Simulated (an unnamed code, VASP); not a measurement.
# Cross-check of Zn (Zn strained to the junction's net) between VASP and the unnamed code

Wanted: the spread between two codes on one cell, functional and k mesh. The structure shown is the end of the unnamed-code relaxation below.

Program: the unnamed code. Level of theory: plane waves, with VASP 6.6.1 beside it; PBE. Results are calculated unless marked as measured.

## 1. Set-up

The structure is hexagonal, space group P6_3/mmc (No. 194). Conventional cell: a = 2.681 Å, b = 2.681 Å, c = 5.008 Å, α = 90.00°, β = 90.00°, γ = 120.00°. Nearest to Zn lie 12 Zn at 2.68 to 2.94 Å.

As a file:

```cif
data_structure
_symmetry_space_group_name_H-M 'P6_3/mmc'
_symmetry_Int_Tables_number 194
_cell_length_a 2.6810
_cell_length_b 2.6810
_cell_length_c 5.0081
_cell_angle_alpha 90.000
_cell_angle_beta 90.000
_cell_angle_gamma 120.000
_cell_volume 31.17
loop_
_atom_site_label
_atom_site_type_symbol
_atom_site_symmetry_multiplicity
_atom_site_Wyckoff_symbol
_atom_site_fract_x
_atom_site_fract_y
_atom_site_fract_z
_atom_site_occupancy
Zn1 Zn 2 d 0.33333 0.66667 0.75000 1
```

## 2. The unnamed code: relaxation, PBE

The unnamed code runs on its default PAW (the set named soft_2) files.

This run makes the geometry at which the two programs are then compared.

input.yaml reads:

```yaml
crystal:
  lattice:
    - [2.681, 0.0, 0.0]
    - [-1.3405, 2.3218141075, 0.0]
    - [0.0, 0.0, 4.9226447368]
  atoms:
    - { symbol: Zn, position: [0.0, 0.0, 0.0] }
    - { symbol: Zn, position: [0.3333333333, 0.6666666667, 0.5] }
kpoints:
  mp_grid: { grid: [18, 18, 6] }
scf:
  occupations: { method: fermi_dirac, width: 0.1 }
  max_iter: 150
hamiltonian:
  xc: pbe
relax:
  f_tol: 0.01
  max_steps: 40
  cell: { fix: [a, b, angles] }
```

Run with:

```bash
$ dft run input.yaml --threads 8 --pin off --max-ram 16384MiB --backend cpu --events-out ev --progress --plain --runs-dir out
```

Numbers of over 12 decimals in the logs are rounded to 6 here.

What it wrote:

```text
Engine: dft, x86_64-unknown-linux-gnu
Pseudopotentials: kind: paw
Pseudopotential: Zn, paw, valence charge 12, recommended cutoff 420 eV (normal), Zn.paw
Functional definition: PBE
  parameter kappa = 0.804
  parameter beta = 0.066725
  exchange = pbe_x(kappa = kappa, mu = beta*pi^2/3)
  correlation = pbe_c(beta = beta)
Crystal: 2 atoms, lattice volume = 30.642 Å³
Basis set: ecut = 420 eV, 635 PW (Γ), exchange–correlation on 36×36×72 points (8 copies of the dense FFT grid, shifted against one another)
Bands: 16, of which v1, the nominal top of the filled ones, is band 12 counted from 1 (11 counted from 0)
Symmetry: 24 space group operations
Space group: P63/mmc (ITA 194), of the structure as read, at distance tolerance 3.1e-5 Å
k-points: 148 of 1944
Non-local potential: Zn, projectors of the file, l = 0: 2, l = 1: 2, l = 2: 3, l = 3: 1
PAW form: soft (Blöchl's): semilocal exchange-correlation on the pseudo side does not see the compensation charge
PAW one-centre angular grid: Zn, 590 points (default); XC on 64 Gauss nodes
Initial density: superposition of atomic densities (neutral atoms: chi_scale 0, normalization atom), corrected by the library's trained network
Initial wavefunctions: pseudopotential atomic-orbital guess
Functional: x = pbe(κ = 0.804, μ = 0.219515), c = pbe(β = 0.066725)
SCF iter   1: F=—  HF=-6638.057781 eV  |F-HF|=—  |Δ(HF+E_count)|=         —  Δρ=1.23e-3  dr2=2.73e-4  ethr=1.77e-3  ⟨swp⟩=5.0  Hψ=11654  notcnv=0
preconditioner: auto → none  [metal: Δε(μ)=0.040 eV  Ē_g=13.012 eV  σ=0.100 eV  W_gap=0.10  n_scr=4 (ndim 8)  ℏωp=32.9 eV  f_vac=0.000  D(μ)=0.52/eV (n_scr^D=2)  sad-step TF]
SCF iter   2: F=—  HF=-6638.057864 eV  |F-HF|=—  |Δ(HF+E_count)|=   8.32e-5  Δρ=7.96e-4  dr2=1.17e-4  ethr=1.14e-6  ⟨swp⟩=2.2  Hψ=5443  notcnv=0
SCF iter   3: F=—  HF=-6638.057851 eV  |F-HF|=—  |Δ(HF+E_count)|=   1.38e-5  Δρ=3.43e-4  dr2=1.96e-5  ethr=4.87e-7  ⟨swp⟩=2.0  Hψ=4025  notcnv=0
SCF iter   4: F=—  HF=-6638.057865 eV  |F-HF|=—  |Δ(HF+E_count)|=   1.41e-5  Δρ=1.46e-4  dr2=3.58e-6  ethr=8.18e-8  ⟨swp⟩=2.0  Hψ=3093  notcnv=0
SCF iter   5: F=—  HF=-6638.057866 eV  |F-HF|=—  |Δ(HF+E_count)|=   1.11e-6  Δρ=3.83e-5  dr2=2.62e-7  ethr=1.49e-8  ⟨swp⟩=2.2  Hψ=4082  notcnv=0
SCF iter   6: F=-6638.057866 eV  HF=-6638.057866 eV  |F-HF|=4.55e-11  |Δ(HF+E_count)|=   4.06e-8  Δρ=1.17e-6  dr2=2.94e-10  ethr=4.17e-10  ⟨swp⟩=4.8  Hψ=9263  notcnv=0
SCF 1 converged in 6 iterations: F = -6638.057866 eV  dr2 = 2.94e-10
  greatest PAW one-centre occupation: 0.981 electrons in one spin orbital (limit 2), on the Zn atom at site 1 (counted from 0), in its partial waves of l = 2
relax step   1: F+E_penalty+E_count = -6638.05786567 eV  Δ(F+E_penalty+E_count) = +0.000e0 eV  max|allowed force component| = 2.498e-16 eV/Å  Δτ_max = 0.0000 Å  P = -0.974 GPa  Ω = 30.642 Å³  fix = [a, b, alpha, beta, gamma]  reactions: a -1.923, b -1.923 GPa  (6 SCF iters, dr2 threshold 1.00e-7 eV, accepted)
[...]
relax step   2: F+E_penalty+E_count = -6638.05863304 eV  Δ(F+E_penalty+E_count) = -7.674e-4 eV  max|allowed force component| = 2.591e-16 eV/Å  Δτ_max = 0.0000 Å  P = -1.316 GPa  Ω = 30.835 Å³  energy of the carried Pulay correction = -1.396e-4 eV  fix = [a, b, alpha, beta, gamma]  reactions: a -2.269, b -2.269 GPa  (4 SCF iters, dr2 threshold 2.00e-7 eV, accepted)
[...]
relax step   3: F+E_penalty+E_count = -6638.05904050 eV  Δ(F+E_penalty+E_count) = -4.075e-4 eV  max|allowed force component| = 2.683e-16 eV/Å  Δτ_max = 0.0000 Å  P = -1.879 GPa  Ω = 31.174 Å³  energy of the carried Pulay correction = -3.847e-4 eV  fix = [a, b, alpha, beta, gamma]  reactions: a -2.833, b -2.833 GPa  (5 SCF iters, dr2 threshold 2.00e-7 eV, accepted)
[...]
relax step   4: F+E_penalty+E_count = -6638.05941954 eV  Δ(F+E_penalty+E_count) = -3.790e-4 eV  max|allowed force component| = 2.776e-16 eV/Å  Δτ_max = 0.0000 Å  P = -1.878 GPa  Ω = 31.174 Å³  fix = [a, b, alpha, beta, gamma]  reactions: a -2.833, b -2.833 GPa  stress off target by 3.17e-2 GPa on what of the cell is left free  SCF on the basis re-selected at this cell (its energy is not comparable with the rows above)  (5 SCF iters)
basis re-selected at this cell: Δ(F+E_penalty+E_count) = -3.790e-4 eV, ΔP = +0.001 GPa vs the last step (what re-selecting the basis moved, of the pressure what is left beyond the Pulay correction that the steps carried, after the strain that the cell walked since its last selection, with what the two solves' SCF thresholds leave and, on support functions, any second-order correction that the steps lacked; it is no m [...]
SCF converged after 5 iterations
Free energy (F): -6638.059420 eV
Harris-Foulkes:  -6638.059420 eV  (|F-HF|=1.27e-11)
Internal energy: -6638.042940 eV  (E = F + TS)
E sigma→0 (E₀):  -6638.051180 eV
Entropy (-TS):   -0.016480 eV (-8.240 meV/atom)
Fermi energy:    10.705396 eV
--- Per-component energies (eV) ---
  E_band       = 90.145182
  E_kinetic    = 261.472682
  E_local      = -3106.855595  (includes V_loc(G=0)·N_el)
  E_nonlocal   = 1221.327918
  E_hartree    = 1301.503469
  E_xc         = -275.077038
  E_vxc        = -104.761069  (∫ρ·V_xc dr)
  E_paw        = -3649.912477  (= ΣΔE_a)
  E_vpaw       = -784.045106  (= ΣTr[D̂ρ^β])
  E_aug_tail   = -0.000696  (compensation charges beyond the density's cutoff)
  E_ewald      = -2390.501203
  E_smearing   = -0.016480  (= −TS)
  E_closure    = -0.000000  (closes the sum)
  Σ components = -6638.059420   (vs F -6638.059420, Δ=0.00e0)
--- Forces (eV/Å), atoms counted from 1 ---
  atom   1  Zn     0.00000000     0.00000000     0.00000000
  atom   2  Zn    -0.00000000    -0.00000000     0.00000000
  max |Σ_I F_I| component: 1.85e-17 eV/Å
--- Stress (GPa, compression-positive) ---
       -2.832933      -0.000000      -0.000000
       -0.000000      -2.832933       0.000000
       -0.000000       0.000000       0.031695
  P = ⅓ Tr σ = -1.8781 GPa (-18.781 kbar)
--- Relaxed structure (3 steps of the walk, 3 accepted, 1 SCFs on fresh bases) ---
  F+E_penalty+E_count = -6638.05941954 eV   max|allowed force component| = 2.776e-16 eV/Å   (the final SCF, on the basis selected at the relaxed cell)
  cell:  # Å, volume = 31.1744 Å³
    - [2.681000, 0, 0]
    - [-1.340500, 2.321814, 0]
    - [0, 0, 5.008115]
  atoms:
    - { symbol: Zn, position: [9.251858539620045e-18, -5.088522196306337e-17, 0] }
    - { symbol: Zn, position: [0.333333, 0.666667, 0.5] }
```

Elapsed: 3.8 s, on 8 threads of Intel Xeon at 2.70GHz, shared host; peak memory 0.44 GiB.

## 3. VASP: single point, PBE

The same cell, functional, mesh and smearing now go to VASP, with its own data sets.

Lines of VASP's logs that name or quote its potential files are left out.

INCAR reads:

```
SYSTEM = Zn
PREC = Accurate
ENCUT = 500
EDIFF = 1E-06
NELM = 120
ISMEAR = -1
SIGMA = 0.1
LREAL = .FALSE.
ALGO = Normal
GGA = PE
NBANDS = 18
LORBIT = 11
LWAVE = .FALSE.
LCHARG = .FALSE.
ISIF = 2
LASPH = .TRUE.
GGA_COMPAT = .FALSE.
```

POSCAR reads:

```
Zn
1.0
    2.6810000000      0.0000000000      0.0000000000
   -1.3405000000      2.3218141075      0.0000000000
    0.0000000000      0.0000000000      5.0081148821
Zn
2
Direct
    0.0000000000      0.0000000000      0.0000000000
    0.3333333333      0.6666666667      0.5000000000
```

KPOINTS reads:

```
Automatic mesh
0
Gamma
18 18 6
0 0 0
```

Potentials, in the order of the species: Zn (PBE family, release 64).

Run with:

```bash
$ mpirun -np 1 vasp_std
```

What it wrote:

```text
[banner, memory and clock lines left out]
running    1 mpi-ranks, on    1 nodes
 distrk:  each k-point on    1 cores,    1 groups
 distr:  one band on    1 cores,    1 groups

 POSCAR found type information on POSCAR Zn
 POSCAR found :  1 types and       2 ions
 LDA part: xc-table for (Slater+PW92), standard interpolation
 POSCAR, INCAR and KPOINTS ok, starting setup
 FFT: planning ... GRIDC
 FFT: planning ... GRID_SOFT
 FFT: planning ... GRID
 WAVECAR not read
 entering main loop
       N       E                     dE             d eps       ncg     rms          rms(c)
DAV:   1     0.106304892856E+03    0.10630E+03   -0.12410E+04  5504   0.207E+03
DAV:   2     0.182182160400E+01   -0.10448E+03   -0.10143E+03  5350   0.291E+02
DAV:   3    -0.238965708333E+01   -0.42115E+01   -0.41971E+01  6016   0.672E+01
DAV:   4    -0.241237201095E+01   -0.22715E-01   -0.22709E-01  5898   0.508E+00
DAV:   5    -0.241240339780E+01   -0.31387E-04   -0.31387E-04  5746   0.169E-01    0.376E+00
DAV:   6    -0.222734785890E+01    0.18506E+00   -0.81566E-01  5746   0.189E+01    0.287E+00
DAV:   7    -0.221944467669E+01    0.79032E-02   -0.26472E-02  6692   0.278E+00    0.149E+00
DAV:   8    -0.221544777973E+01    0.39969E-02   -0.18673E-03  6940   0.652E-01    0.471E-02
DAV:   9    -0.221546200060E+01   -0.14221E-04   -0.23020E-04  7094   0.198E-01    0.351E-02
DAV:  10    -0.221546583177E+01   -0.38312E-05   -0.21323E-05  5572   0.544E-02    0.284E-03
DAV:  11    -0.221546566896E+01    0.16281E-06   -0.98532E-08  3108   0.432E-03
   1 F= -.22154657E+01 E0= -.22072237E+01  d E =-.164839E-01
```

Parts of OUTCAR (step 3):

```text
ion  position               nearest neighbor table
   1  0.000  0.000  0.000-   2 2.94   2 2.94   2 2.94   2 2.94   2 2.94   2 2.94
   2  0.333  0.667  0.500-   1 2.94   1 2.94   1 2.94   1 2.94   1 2.94   1 2.94

  LATTYP: Found a hexagonal cell.
 ALAT       =     2.6810000000
 C/A-ratio  =     1.8680025670

 Subroutine GETGRP returns: Found 24 space group operations
 (whereof 12 operations were pure point group operations)

The static configuration has the point symmetry D_3h.
 The point group associated with its full space group is D_6h.

 Found    148 irreducible k-points:

   k-points           NKPTS =    148   k-points in BZ     NKDIM =    148   number of bands    NBANDS=     18

   dimension x,y,z NGX =    20 NGY =   20 NGZ =   40
   dimension x,y,z NGXF=    40 NGYF=   40 NGZF=   80

   ENCUT  =  500.0 eV  36.75 Ry    6.06 a.u.   4.89  4.89  9.13*2*pi/ulx,y,z

   NELECT =      24.0000    total number of electrons

 k-points in reciprocal lattice and weights: Automatic mesh
   0.00000000  0.00000000  0.00000000       0.001
   0.05555556  0.00000000  0.00000000       0.003
   0.11111111  0.00000000  0.00000000       0.003
   0.16666667 -0.00000000  0.00000000       0.003
   0.22222222  0.00000000  0.00000000       0.003
   0.27777778  0.00000000  0.00000000       0.003
   0.33333333  0.00000000  0.00000000       0.003
   0.38888889  0.00000000  0.00000000       0.003
   0.44444444  0.00000000  0.00000000       0.003
[...]
0.33333333  0.27777778  0.50000000       0.006
   0.33333333  0.33333333  0.50000000       0.001

 average (electrostatic) potential at core
       1 -37.0384       2 -37.0385

 E-fermi :   2.9629

 k-point     1 :       0.0000    0.0000    0.0000
  band No.  band energies     occupation
    ...
      9      -4.3201      2.00000
     10      -4.1277      2.00000
     11      -4.1277      2.00000
     12      -0.5978      2.00000
     13      -0.1904      2.00000
     14      16.1310      0.00000
     15      19.7711      0.00000
     16      20.1682      0.00000
     17      20.1682      0.00000
     18      21.8003      0.00000

 k-point     2 :       0.0556    0.0000    0.0000
  band No.  band energies     occupation
    ...
      9      -4.3282      2.00000
     10      -4.1765      2.00000
     11      -4.1268      2.00000
     12      -0.4565      2.00000
     13      -0.1423      2.00000
     14      16.2276      0.00000
     15      18.4607      0.00000
     16      19.2876      0.00000
     17      19.7498      0.00000
     18      20.9744      0.00000

 k-point     3 :       0.1111    0.0000    0.0000
  band No.  band energies     occupation
    ...
      9      -4.3505      2.00000
     10      -4.2851      2.00000
     11      -4.1251      2.00000
     12      -0.0565      2.00000
     13       0.0088      2.00000
     14      15.8756      0.00000
     15      16.5046      0.00000
     16      17.9897      0.00000
     17      19.4862      0.00000
     18      20.2830      0.00000

  Total       -0.4773973     -0.4773973      0.0370867     -0.0000000     -0.0000000      0.0000000
  in kB      -24.5353343    -24.5353343      1.9060334     -0.0000000     -0.0000000      0.0000000
  external PRESSURE =     -15.7215451 kB  Pullay stress =       0.0000000 kB

  energy-cutoff  :      500.00
  volume of cell :       31.17
      direct lattice vectors                 reciprocal lattice vectors
     2.681000000  0.000000000  0.000000000     0.372995151  0.215348851  0.000000000
    -1.340500000  2.321814107  0.000000000     0.000000000  0.430697702  0.000000000
     0.000000000  0.000000000  5.008114882     0.000000000  0.000000000  0.199675931

 POSITION                                       TOTAL-FORCE (eV/Angst)
 -----------------------------------------------------------------------------------
      0.00000      0.00000      0.00000        -0.000000      0.000000      0.000000
     -0.00000      1.54788      2.50406         0.000000      0.000000      0.000000
 -----------------------------------------------------------------------------------
    total drift:                               -0.000002      0.000001     -0.000000

  FREE ENERGIE OF THE ION-ELECTRON SYSTEM (eV)
  ---------------------------------------------------
  free  energy   TOTEN  =        -2.2154656690 eV

  energy  without entropy=       -2.1989817850  energy(sigma->0) =       -2.20722373

 total charge
# of ion       s       p       d       tot
------------------------------------------
    1        0.592   0.428   9.721  10.741
    2        0.592   0.428   9.721  10.741
--------------------------------------------------
tot          1.185   0.856  19.441  21.483

[... 3 further parts left out ...]
```

The run ends at a pressure of -1.57 GPa.

## 4. Comparison

Known differences besides the potentials themselves: the cutoff is 420 eV in the unnamed code and 500 eV in VASP; the unnamed code's pressure holds a Pulay correction, VASP's none. Total energies have different zeros and are not compared.

The two programs side by side:

```csv
quantity,unnamed code,VASP,difference
pressure (GPa),-1.88,-1.57,-0.31
```

## 5. What came out

```yaml
difference_in_pressure_single_point_pbe: -0.31 GPa
```

What this shows: The difference in pressure is -0.31 GPa (single point, PBE), within the 1 GPa picked in this series as the mark of a large difference. How closely two codes agree says nothing of how well the functional describes the real material.

[Lines on the potential files, build, host, timing and source positions are cut from VASP's logs without a mark.]

[Logs are printed without paths, hosts, clocks, repeated set-up lines and the standing remarks that a program may print on its own settings, such as how far it seeks lower states.]

[Hosts, paths, dates, database ids (printed as entryN), source tags and the programs' standing remarks are cut or masked in the printed files.]

[VASP runs that did not converge can be left out without a line of their own.]
